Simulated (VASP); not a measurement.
Level of theory: LDA (Ceperley-Alder, Perdew-Zunger) with spin-orbit coupling, VASP's LDA PAW potentials (set 64) (plane waves; VASP).

Input for VASP

**KPOINTS_OPT**
```
k-points along high-symmetry lines
7
Line-mode
Reciprocal
  0.000000   0.000000   0.000000 ! GAMMA
  0.500000   0.500000   0.500000 ! T

  0.500000   0.500000   0.500000 ! T
  0.502840   0.497160   0.500000 ! H_2

  0.500000  -0.497160   0.497160 ! H_0
  0.500000   0.000000   0.000000 ! L

  0.500000   0.000000   0.000000 ! L
  0.000000   0.000000   0.000000 ! GAMMA

  0.000000   0.000000   0.000000 ! GAMMA
  0.498580  -0.498580   0.000000 ! S_0

  0.501420   0.000000   0.498580 ! S_2
  0.500000   0.000000   0.500000 ! F

  0.500000   0.000000   0.500000 ! F
  0.000000   0.000000   0.000000 ! GAMMA
```

### KPOINTS
```
Automatic mesh
0
Gamma
5 5 5
0 0 0
```

### POSCAR
```
BaTiO3
3.962670
  0.7067737929   0.4080560897   0.5778937838
 -0.7067737929   0.4080560897   0.5778937838
  0.0000000000  -0.8161121794   0.5778937838
Ba Ti O
1 1 3
Cart
 -0.0000000000   0.0000000000   1.7314644980
 -0.0000000000   0.0000000000   0.8808100386
 -0.3500086717   0.2020776257   1.1351631553
 -0.0000000000  -0.4041552513   1.1351631553
  0.3500086717   0.2020776257   1.1351631553
```

### INCAR
```
SYSTEM = BaTiO3
PREC = Accurate
ENCUT = 520
EDIFF = 1E-6
NELM = 100
ALGO = Normal
LREAL = .FALSE.
LASPH = .TRUE.
ISMEAR = 0
SIGMA = 0.05
LMAXMIX = 4
LWAVE = .FALSE.
LCHARG = .FALSE.
LSORBIT = .TRUE.
MAGMOM = 0 0 0 0 0 0 0 0 0 0 0 0 0 0 0
GGA_COMPAT = .FALSE.
```

POTCAR, in this order: Ba_sv Ti_sv O (LDA.64 set). Program: vasp_ncl.

The path is coarsely sampled, so an indirect gap can come out somewhat too large.

Q: Estimate the energy per atom (σ→0), band gap (over mesh and band path).

A: 
```json
{
  "energy per atom (σ→0)": "-8.874 eV/atom",
  "band gap (over mesh and band path)": "2.06 eV"
}
```

### OSZICAR
```
...
DAV:  11    -0.443714387845E+02    0.68137E-03   -0.44988E-03  4104   0.534E-01    0.818E-02
DAV:  12    -0.443713904718E+02    0.48313E-04   -0.29124E-04  4568   0.165E-01    0.387E-02
DAV:  13    -0.443713917287E+02   -0.12569E-05   -0.13227E-04  5160   0.137E-01    0.256E-02
DAV:  14    -0.443713867653E+02    0.49634E-05   -0.50488E-05  4720   0.700E-02    0.587E-03
DAV:  15    -0.443713860998E+02    0.66548E-06   -0.37424E-06  4024   0.225E-02
   1 F= -.44371386E+02 E0= -.44371386E+02  d E =-.101280E-18  mag=     0.0000     0.0000     0.0000
       N       E                     dE             ncg
       N       E                     dE             ncg
```

The structure comes from a computed database's BaTiO3 entry (R3m); how it stands against other phases isn't given here. It was relaxed first, which changed the volume by -5 %.
